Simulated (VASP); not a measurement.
# Ca2AlF10 (a cell with a defect) in VASP: a series of runs

Runs on Ca2AlF10 (a cell with a defect). Level: PBE. Tasks: single point.

All numbers are computed with VASP 6.6.1; they aren't measurements. Logs are shortened: lines on timing, memory, paths and dates and some standing lists are left out, and cuts for length are marked.

## 1. Starting point

The cell holds a defect, 13 atoms: a = 5.390 Å, b = 5.415 Å, c = 7.367 Å, α = 70.50°, β = 70.34°, γ = 72.13°.

The cell was built by a generator and needn't be a form met in nature.

## 2. Single point, PBE

INCAR reads:

```
SYSTEM = Ca2AlF10
ALGO = Normal
EDIFF = 1E-6
ENCUT = 520
GGA = PE
ISIF = 2
ISMEAR = -1
LASPH = .TRUE.
LCHARG = .TRUE.
LELF = .TRUE.
LREAL = .FALSE.
LVHAR = .TRUE.
LWAVE = .FALSE.
NBANDS = 58
NELM = 80
PREC = Accurate
SIGMA = 0.1
```

KPOINTS reads:

```
k-points
0
G
  3 3 2
  0 0 0
```

POSCAR reads:

```
Ca2AlF10
1.0
    4.3592370000      3.1697490000      0.0156860000
    4.3746150000     -3.1909560000      0.0261080000
    3.0863300000      0.0034140000     -6.6895130000
Ca Al F
2 1 10
Direct
    0.5218992848      0.4570848204      0.7503848311
    0.4449426698      0.5524330657      0.2530822936
    0.0134419675      0.0097722036      0.9853569286
    0.9274827077      0.0394727507      0.7631591490
    0.0703299293      0.9392762795      0.2577786784
    0.7151286255      0.2814103647      0.0143075541
    0.6939191844      0.2578690650      0.4669594426
    0.2698186357      0.7131128426      0.9746201742
    0.3144865334      0.7246245382      0.5121977539
    0.7521302255      0.7829020607      0.1189215002
    0.2312051230      0.2540322826      0.3806762852
    0.2437539926      0.2196101666      0.8653791550
    0.8086369415      0.7585906551      0.6166566331
```

Potentials or basis: VASP PAW PBE potentials, release 64 (Ca_sv, Al, F).

Command:

```sh
cat potpaw_PBE.64/Ca_sv/POTCAR potpaw_PBE.64/Al/POTCAR potpaw_PBE.64/F/POTCAR > POTCAR
mpirun -np 1 vasp_std > vasp.out
```

OUTCAR:

```text
SYSTEM = Ca2AlF10
   EDIFF = 1E-6
   ENCUT = 520
   GGA = PE
   ISIF = 2
   ISMEAR = -1
   LASPH = .TRUE.
   LREAL = .FALSE.
   NELM = 80
   PREC = Accurate

 ion  position               nearest neighbor table
   1  0.522  0.457  0.750-  12 2.05   9 2.25   6 2.30   8 2.32  13 2.34   7 2.44
   2  0.445  0.552  0.253-  11 2.05  10 2.15   9 2.21   7 2.29   8 2.34   5 2.42   6 2.46
   3  0.013  0.010  0.985-  12 1.75   8 1.77   4 1.79   6 1.82  10 1.95   5 2.02
   4  0.927  0.039  0.763-   3 1.79
   5  0.070  0.939  0.258-   3 2.02   2 2.42
   6  0.715  0.281  0.014-   3 1.82   1 2.30   2 2.46
   7  0.694  0.258  0.467-   2 2.29   1 2.44
   8  0.270  0.713  0.975-   3 1.77   1 2.32   2 2.34
   9  0.314  0.725  0.512-   2 2.21   1 2.25
  10  0.752  0.783  0.119-   3 1.95   2 2.15
  11  0.231  0.254  0.381-   2 2.05
  12  0.244  0.220  0.865-   3 1.75   1 2.05
  13  0.809  0.759  0.617-   1 2.34

  LATTYP: Found a triclinic cell.
 ALAT       =     5.3898517601
 B/A-ratio  =     1.1801311818
 C/A-ratio  =     1.3668574058
 COS(alpha) =     0.0009383585
 COS(beta)  =     0.3364553613
 COS(gamma) =     0.5861331309

  Lattice vectors:

 A1 = (  -4.3592370000,  -3.1697490000,  -0.0156860000)
 A2 = (   0.0153780000,  -6.3607050000,   0.0104220000)
 A3 = (  -3.0863300000,  -0.0034140000,   6.6895130000)

Analysis of symmetry for initial positions (statically):
=====================================================================
 Subroutine PRICEL returns:
 Original cell was already a primitive cell.

 Routine SETGRP: Setting up the symmetry group for a
 triclinic supercell.

 Subroutine GETGRP returns: Found  1 space group operations
 (whereof  1 operations were pure point group operations)
 out of a pool of  2 trial point group operations.

The static configuration has the point symmetry C_1 .

Analysis of symmetry for dynamics (positions and initial velocities):
=====================================================================
 Subroutine PRICEL returns:
 Original cell was already a primitive cell.

 Routine SETGRP: Setting up the symmetry group for a
 triclinic supercell.

 Subroutine GETGRP returns: Found  1 space group operations
 (whereof  1 operations were pure point group operations)
 out of a pool of  2 trial point group operations.

The dynamic configuration has the point symmetry C_1 .

 Subroutine INISYM returns: Found  1 space group operations
 (whereof  1 operations are pure point group operations),
 and found     1 'primitive' translations

----------------------------------------------------------------------------------------

                                     Primitive cell

  volume of cell :     186.2214

  direct lattice vectors                    reciprocal lattice vectors
     4.359237000  3.169749000  0.015686000     0.114626187  0.157579188  0.052965323
     4.374615000 -3.190956000  0.026108000     0.113865147 -0.156854045  0.052453732
     3.086330000  0.003414000 -6.689513000     0.000713179 -0.000242672 -0.149158799

  length of vectors
     5.389851760  5.414807311  7.367158794     0.201929910  0.200798051  0.149160701

  position of ions in fractional coordinates (direct lattice)
     0.521899285  0.457084820  0.750384831
     0.444942670  0.552433066  0.253082294
     0.013441968  0.009772204  0.985356929
     0.927482708  0.039472751  0.763159149
     0.070329929  0.939276279  0.257778678
     0.715128626  0.281410365  0.014307554
     0.693919184  0.257869065  0.466959443
     0.269818636  0.713112843  0.974620174
     0.314486533  0.724624538  0.512197754
     0.752130225  0.782902061  0.118921500
     0.231205123  0.254032283  0.380676285
     0.243753993  0.219610167  0.865379155
     0.808636941  0.758590655  0.616656633

  ion indices of the primitive-cell ions
   primitive index   ion index
                 1           1
                 2           2
                 3           3
                 4           4
                 5           5
                 6           6
                 7           7
                 8           8
                 9           9
                10          10
                11          11
                12          12
                13          13

----------------------------------------------------------------------------------------

 KPOINTS: k-points

Automatic generation of k-mesh.
 Grid dimensions read from file:
 generate k-points for:    3    3    2

 Generating k-lattice:

  Cartesian coordinates                     Fractional coordinates (reciprocal lattice)
     0.038208729  0.052526396  0.017655108     0.333333333 -0.000000000  0.000000000
     0.037955049 -0.052284682  0.017484577     0.000000000  0.333333333  0.000000000
     0.000356589 -0.000121336 -0.074579399     0.000000000  0.000000000  0.500000000

  Length of vectors
     0.067309970  0.066932684  0.074580351

  Shift w.r.t. Gamma in fractional coordinates (k-lattice)
     0.000000000  0.000000000  0.000000000

 Subroutine IBZKPT returns following result:
 ===========================================

 Found     10 irreducible k-points:

 Following reciprocal coordinates:
            Coordinates               Weight
  0.000000  0.000000  0.000000      1.000000
  0.333333  0.000000  0.000000      2.000000
 -0.000000  0.333333  0.000000      2.000000
  0.333333  0.333333  0.000000      2.000000
 -0.333333  0.333333 -0.000000      2.000000
 -0.000000  0.000000  0.500000      1.000000
  0.333333 -0.000000  0.500000      2.000000
 -0.000000  0.333333  0.500000      2.000000
  0.333333  0.333333  0.500000      2.000000
 -0.333333  0.333333  0.500000      2.000000
   k-points           NKPTS =     10   k-points in BZ     NKDIM =     10   number of bands    NBANDS=     58
   number of dos      NEDOS =    301   number of ions     NIONS =     13
   total plane-waves  NPLWV =  89600
   dimension x,y,z NGX =    40 NGY =   40 NGZ =   56
   dimension x,y,z NGXF=    80 NGYF=   80 NGZF=  112
   ions per type =               2   1  10
   NGX,Y,Z   is equivalent  to a cutoff of  12.34, 12.28, 12.64 a.u.
   NGXF,Y,Z  is equivalent  to a cutoff of  24.68, 24.56, 25.27 a.u.
 SYSTEM =  Ca2AlF10
   PREC   = accura    normal or accurate (medium, high low for compatibility)
   ISTART =      0    job   : 0-new  1-cont  2-samecut
   ICHARG =      2    charge: 1-file 2-atom 10-const
   ISPIN  =      1    spin polarized calculation?
   LNONCOLLINEAR =      F non collinear calculations
   LSORBIT =      F    spin-orbit coupling
   LASPH  =      T    aspherical Exc in radial PAW
   ENCUT  =  520.0 eV  38.22 Ry    6.18 a.u.  10.02 10.07 13.70*2*pi/ulx,y,z
   NELM   =     80;   NELMIN=  2; NELMDL= -5     # of ELM steps
   EDIFF  = 0.1E-05   stopping-criterion for ELM
   LREAL  =      F    real-space projection
   EDIFFG = 0.1E-04   stopping-criterion for IOM
   NSW    =      0    number of steps for IOM
   IBRION =     -1    ionic relax: 0-MD 1-quasi-New 2-CG
   NFREE  =      0    steps in history (QN), initial steepest desc. (CG)
   ISIF   =      2    stress and relaxation
   ISYM   =      2    0-nonsym 1-usesym 2-fastsym
   POTIM  = 0.5000    time-step for ionic-motion
   TEBEG  =    0.0;   TEEND  =   0.0 temperature during run
   PSTRESS=    0.0 pullay stress
   NELECT =      93.0000    total number of electrons
   NUPDOWN=      -1.0000    fix difference up-down
   EMIN   =  10.00;   EMAX   =-10.00  energy-range for DOS
   EFERMI =   0.00;   METHOD = LEGACY
   ISMEAR =    -1;   SIGMA  =   0.10  broadening in eV -4-tet -1-fermi 0-gaus
   EFERMI_NEDOS =   21; number of points for ismear=-14 and -15
   IALGO  =     38    algorithm
   IMIX   =      4    mixing-type and parameters
     AMIX     =   0.40;   BMIX     =  1.00
     AMIX_MAG =   1.60;   BMIX_MAG =  1.00
  volume/ion in A,a.u.               =      14.32        96.67
  Fermi-wavevector in a.u.,A,eV,Ry     =   1.298851  2.454472 22.953210  1.687013
  Thomas-Fermi vector in A             =   2.430152
   LORBIT       =      0    0 simple, 1 ext, 2 COOP (PROOUT), +10 PAW based schemes
   GGA     = PE    functional components
   LHFCALC =     F    Hartree Fock is set to
   AEXX    =    0.0000 exact exchange contribution
   IVDW    =     0    specifies the selected vdW correction
   LEPSILON=     F    determine dielectric tensor
   LRPA    =     F    only Hartree local field effects (RPA)
 non-spin polarized calculation
  energy-cutoff  :      520.00
  volume of cell :      186.22
 maximum number of plane-waves:      5037
   NGX = 21   NGY = 21   NGZ = 27

 number of electron      93.0000009 magnetization

 Free energy of the ion-electron system (eV)
  ---------------------------------------------------
  ext. energy  EPLUGINS =         0.00000000
  ---------------------------------------------------
  free energy    TOTEN  =       -59.48688376 eV

  energy without entropy =      -58.87076449  energy(sigma->0) =      -59.17882413

 E-fermi :  -2.8435     XC(G=0):  -8.7457

 val. band max:       -2.8554145169   @ k =  -0.0000   0.0000   0.5000
 cond. band min:      -2.8362019178   @ k =   0.3333   0.3333   0.0000
 fundamental gap:      0.0192125991
 Fermi energy:        -2.8435483477

 k-point     1 :       0.0000    0.0000    0.0000
  band No.  band energies     occupation
      1     -38.8905      2.00000
      2     -38.3459      2.00000
      3     -24.0267      2.00000
      4     -23.6153      2.00000
      5     -23.4972      2.00000
      6     -22.9854      2.00000
[... 599 lines left out ...]
     57       7.9156      0.00000
     58       8.2368      0.00000

------------------------ aborting loop because EDIFF is reached ----------------------------------------

  FORCE on cell =-STRESS in cart. coord.  units (eV):
  Direction    XX          YY          ZZ          XY          YZ          ZX
  --------------------------------------------------------------------------------------
  -------------------------------------------------------------------------------------
  Total        5.9758994      1.1035900      3.7916709     -0.4376571     -0.6086166      1.2795203
  in kB       51.4143323      9.4948624     32.6220735     -3.7654332     -5.2363026     11.0084985
  external PRESSURE =      31.1770894 kB  Pullay stress =       0.0000000 kB

 VOLUME and BASIS-vectors are now :
 -----------------------------------------------------------------------------
  energy-cutoff  :      520.00
  volume of cell :      186.22
      direct lattice vectors                 reciprocal lattice vectors
     4.359237000  3.169749000  0.015686000     0.114626187  0.157579188  0.052965323
     4.374615000 -3.190956000  0.026108000     0.113865147 -0.156854045  0.052453732
     3.086330000  0.003414000 -6.689513000     0.000713179 -0.000242672 -0.149158799

 POSITION                                       TOTAL-FORCE (eV/Angst)
 -----------------------------------------------------------------------------------
      6.59059      0.19831     -4.99959         1.126990      0.595106      0.843236
      5.13739     -0.35157     -1.67159         0.578773     -0.179568      0.566738
      3.14248      0.01479     -6.59109        -0.999242     -0.472063     -1.364301
      6.57116      2.81654     -5.08958         0.093539      0.000495      0.103652
      5.21115     -2.77338     -1.69879        -0.631721     -0.506568      1.594155
      4.39264      1.36886     -0.07715         0.642542     -0.135512     -0.501106
      5.59423      1.37830     -3.10611         0.100289     -0.438443     -0.159675
      7.30380     -1.41693     -6.49688        -0.059916      0.424853      0.212072
      6.12169     -1.31365     -3.40250         0.283483      0.386482     -0.504595
      7.07064     -0.11374     -0.76329         1.334591      0.292263      0.519574
      3.29406     -0.07644     -2.53628        -1.403705      0.168647     -0.700384
      4.69414      0.07483     -5.77941        -0.978208     -0.155210     -0.655761
      8.74679      0.14465     -4.09264        -0.087416      0.019519      0.046392
 -----------------------------------------------------------------------------------
    total drift:                               -0.000571      0.000706     -0.002062

  FREE ENERGIE OF THE ION-ELECTRON SYSTEM (eV)
  ---------------------------------------------------
  free  energy   TOTEN  =       -59.4868837606 eV

  energy  without entropy=      -58.8707644907  energy(sigma->0) =      -59.17882413
```

It took 3.1 min on 1 thread of Intel Xeon Platinum 8488C (Sapphire Rapids), shared host; peak memory 0.32 GiB.

What came out:

| Quantity | Value |
| --- | --- |
| Free energy | -59.4869 eV |
| Pressure | 3.1 GPa |
| Largest force | 1.788 eV/Å |
| Band gap on the k mesh | none (metal or under the smearing width) |

Forces on the atoms (eV/Å):
```
Ca   1.127  0.595  0.843
Ca   0.579 -0.180  0.567
Al  -0.999 -0.472 -1.364
F    0.094  0.000  0.104
F   -0.632 -0.507  1.594
F    0.643 -0.136 -0.501
F    0.100 -0.438 -0.160
F   -0.060  0.425  0.212
F    0.283  0.386 -0.505
F    1.335  0.292  0.520
F   -1.404  0.169 -0.700
F   -0.978 -0.155 -0.656
F   -0.087  0.020  0.046
```

Stress tensor (GPa, compression positive):
```
 5.14 -0.38  1.10
-0.38  0.95 -0.52
 1.10 -0.52  3.26
```

Caveat: the k mesh is coarse (spacing up to 0.47 Å⁻¹), so the values aren't converged; an odd number of electrons without spin polarisation forces a metal; a magnetic or distorted state may lie lower.

## 3. Single point, PBE

INCAR reads:

```
SYSTEM = Ca2AlF10
PREC     = Accurate       ! precision mode
ENCUT    = 520            ! plane-wave cutoff, eV
EDIFF    = 1E-6           ! SCF threshold, eV
ISMEAR   = -1             ! smearing method
SIGMA    = 0.1            ! smearing width, eV
LREAL    = .False.        ! projectors in reciprocal space
LASPH    = .True.         ! aspherical terms in the spheres
NELM     = 60             ! most SCF steps
ALGO     = Normal         ! electronic algorithm
ISIF     = 2              ! what is computed and relaxed
LWAVE    = .False.        ! write WAVECAR
LCHARG   = .True.         ! write CHGCAR
GGA      = PE             ! functional
LELF     = .True.         ! ELF
LVHAR    = .True.       
NBANDS   = 58             ! bands
```

KPOINTS reads:

```
regular mesh
0
Gamma
  3 3 2
  0 0 0
```

POSCAR reads:

```
Ca2AlF10
1.0
    4.3592370000      3.1697490000      0.0156860000
    4.3746150000     -3.1909560000      0.0261080000
    3.0863300000      0.0034140000     -6.6895130000
Ca Al F
2 1 10
Direct
    0.5335790009      0.4527150203      0.7540145604
    0.4463733644      0.5638375454      0.2525697287
    0.0068820517      0.0016720599      0.9953407081
    0.9187391715      0.0440912267      0.7681881291
    0.0588336926      0.9479824650      0.2268003353
    0.7203186047      0.2768720665      0.0132995471
    0.6859421391      0.2657947108      0.4580602589
    0.2761510903      0.7250295483      0.9638971891
    0.3287998479      0.7172952657      0.5121976292
    0.7711547414      0.7872570967      0.1130012067
    0.2220501976      0.2357989859      0.3953711308
    0.2165905024      0.2067003996      0.8908470576
    0.8099725305      0.7607425944      0.6082388504
```

Potentials or basis: VASP PAW PBE potentials, release 64 (Ca_sv, Al, F).

Command:

```sh
cat potpaw_PBE.64/Ca_sv/POTCAR potpaw_PBE.64/Al/POTCAR potpaw_PBE.64/F/POTCAR > POTCAR
mpirun -np 1 vasp_std > vasp.out
```

It took 3 min on 1 thread of Intel Xeon Platinum 8488C (Sapphire Rapids), shared host; peak memory 0.32 GiB.

The run converged. Its results:

```
Free energy            : -59.8075 eV
Pressure               : 5.8 GPa
Largest force          : 3.122 eV/Å
Band gap on the k mesh : none (metal or under the smearing width)
```

Forces on the atoms (eV/Å):
```
Ca  -0.110  0.327  0.586
Ca  -0.394 -0.194  0.661
Al  -2.348 -0.610 -0.413
F   -0.136 -0.003  0.516
F    0.449  0.209 -1.149
F    0.503 -1.309 -0.775
F    0.183 -0.224 -0.418
F   -0.390  1.580  0.353
F    0.272  0.127 -0.513
F   -0.410  0.181 -0.157
F   -0.273 -0.026 -0.182
F    2.742 -0.102  1.490
F   -0.085  0.044  0.001
```

Stress tensor (GPa, compression positive):
```
 6.36 -0.17  0.15
-0.17  3.49 -0.71
 0.15 -0.71  7.42
```

Levels at points of the mesh, in eV from the Fermi level:
```csv
k point,band 45,band 46,band 47,band 48,band 49,band 50
"(0.00, 0.00, 0.00)",-0.07,-0.01,0.02,0.10,8.08,9.09
"(0.00, 0.00, 0.50)",-0.14,-0.11,0.00,0.09,8.94,9.13
```

Caveat: the k mesh is coarse (spacing up to 0.47 Å⁻¹), so the values aren't converged; an odd number of electrons without spin polarisation forces a metal; a magnetic or distorted state may lie lower.

## 4. Single point, PBE

INCAR reads:

```
  ALGO = Fast
  EDIFF = 1E-7
  ENCUT = 520
  GGA = PE
  ISIF = 2
  ISMEAR = -1
  LASPH = True
  LCHARG = False
  LREAL = False
  LWAVE = False
  NBANDS = 58
  NELM = 60
  PREC = Accurate
  SIGMA = 0.1
```

KPOINTS reads:

```
k-points
0
Gamma
  3 3 2
```

POSCAR reads:

```
Ca2AlF10
1.0
    4.3592370000      3.1697490000      0.0156860000
    4.3746150000     -3.1909560000      0.0261080000
    3.0863300000      0.0034140000     -6.6895130000
Ca Al F
2 1 10
Direct
    0.5481378468      0.4476567506      0.7535449162
    0.4462139851      0.5753948336      0.2484661770
   -0.0167264015     -0.0114951860      1.0034744702
    0.9120050511      0.0495462312      0.7673535075
    0.0513844631      0.9528815972      0.2127707726
    0.7113974497      0.2895712399      0.0218895017
    0.6747250692      0.2769069605      0.4548370299
    0.2978456022      0.7165369429      0.9502218402
    0.3449389387      0.7083079011      0.5183042794
    0.7840385269      0.7815880989      0.1106904390
    0.2092075786      0.2151748535      0.4115339062
    0.2154114244      0.2210258150      0.8999717148
    0.8107498885      0.7610153501      0.6004244272
```

Command:

```sh
cat potpaw_PBE.64/Ca_sv/POTCAR potpaw_PBE.64/Al/POTCAR potpaw_PBE.64/F/POTCAR > POTCAR
mpirun -np 1 vasp_std > vasp.out
```

Run time: 4.9 min. Hardware: 1 thread of Intel Xeon Platinum 8488C (Sapphire Rapids), shared host; peak memory 0.33 GiB.

The run converged. Its results:

```yaml
Free_energy: -59.6811 eV
Pressure: 5.9 GPa
Largest_force: 4.519 eV/Å
Band_gap_on_the_k_mesh: none (metal or under the smearing width)
```

Forces on the atoms (eV/Å):
```
Ca  -0.210  0.492  0.579
Ca  -0.874 -0.251  0.500
Al   2.105 -0.320  3.986
F    0.139  0.037  0.239
F    1.671  0.959 -3.038
F    0.202 -0.452 -0.643
F    0.176 -0.035 -0.491
F   -0.030 -0.358 -0.194
F    0.124 -0.166 -0.048
F   -3.409  0.110 -1.465
F    0.187 -0.111  0.075
F   -0.120  0.029  0.398
F    0.041  0.065  0.100
```

Stress tensor (GPa, compression positive):
```
 6.83  0.82 -0.97
 0.82  1.40 -1.99
-0.97 -1.99  9.41
```

Levels at points of the mesh, in eV from the Fermi level:
```
           k point  band 44  band 45  band 46  band 47  band 48  band 49  band 50  band 51
(0.00, 0.00, 0.00)    -0.19    -0.09    -0.01     0.03     0.10     8.09     9.26     9.27
(0.00, 0.00, 0.50)    -0.18    -0.14    -0.12     0.03     0.09     8.92     9.20     9.32
```

Caveat: the k mesh is coarse (spacing up to 0.47 Å⁻¹), so the values aren't converged; an odd number of electrons without spin polarisation forces a metal; a magnetic or distorted state may lie lower.
